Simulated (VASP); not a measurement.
VASP runs on Na (bcc) share one base input (PBE GGA, plane waves, VASP's PBE PAW potentials (set 64)) and change the settings named in each case.

### INCAR
```
ISMEAR = 1
LREAL = .FALSE.   # projection in real space or not
GGA = PE   # PBE
SYSTEM = Na
EDIFF = 1E-7   # SCF stop (eV)
ENCUT = 550   # plane-wave cut-off (eV)
SIGMA = 0.1   # width (eV)
NELM = 100
ISIF = 2   # forces and stress, cell fixed
LCHARG = .FALSE.
LWAVE = .FALSE.
LASPH = .TRUE.   # aspherical one-centre terms
PREC = Accurate
ALGO = Normal   # blocked Davidson
```

**KPOINTS**
```
Automatic mesh
0
Gamma
10 10 10
0 0 0
```

File POSCAR:
```
Na
2.130
 -1.0000000000   1.0000000000   1.0000000000
  1.0000000000  -1.0000000000   1.0000000000
  1.0000000000   1.0000000000  -1.0000000000
Na
1
Direct
  0.0000000000   0.0000000000   0.0000000000
```

POTCAR, in this order: Na_pv (PBE.64 set). Program: vasp_std.

```csv
change,electronic steps
base run,11
"NBANDS = 5, NEDOS = 601",11
"NBANDS = 6, NEDOS = 601",11
"NBANDS = 8, NEDOS = 601",11
"NBANDS = 12, NEDOS = 601",11
"NBANDS = 20, NEDOS = 601",11
"NBANDS = 36, NEDOS = 601",11
"NBANDS = 68, NEDOS = 601",11
"NBANDS = 132, NEDOS = 601",11
```

The compound is Na in the bcc structure. The cell was not relaxed at this level.
